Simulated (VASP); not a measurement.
Here is the system:

Space group Fm-3m (No. 225); a = b = c = 3.8717 Å, α = β = γ = 90.00°

```
atom  site  symmetry       x       y       z
----  ----  --------  ------  ------  ------
Pd      4a      m-3m  0.0000  0.0000  0.0000
```
(The calculation used a cell of 1 atom; values per cell refer to that cell.)

Method: PBEsol GGA, VASP's PBE PAW potentials (set 64) (plane waves; VASP). Numerical set-up: 480 eV cut-off, 16×16×16 Γ-centred mesh, first-order Methfessel-Paxton smearing of 0.10 eV, potentials Pd.

Each relaxation starts from this cell, which is not at zero pressure but already under 0.39 GPa at this level, so the volume changes below are smaller than those from zero pressure. Other phases were not tried.

Question: The cell is relaxed at 2 GPa. What happens?

Answer: The volume per atom goes from 14.51 to 14.40 Å³ (-0.8 %), and the cell becomes a = b = c = 3.862 Å, α = β = γ = 90.00°, space group Fm-3m.

Question: The cell is relaxed at 5 GPa. What happens?

Answer: The volume per atom goes from 14.51 to 14.21 Å³ (-2.1 %), and the cell becomes a = b = c = 3.845 Å, α = β = γ = 90.00°, space group Fm-3m.

Failed runs are left out, and for metals the shear rows, which the mesh's noise covers.

The compound is Pd in the fcc structure.
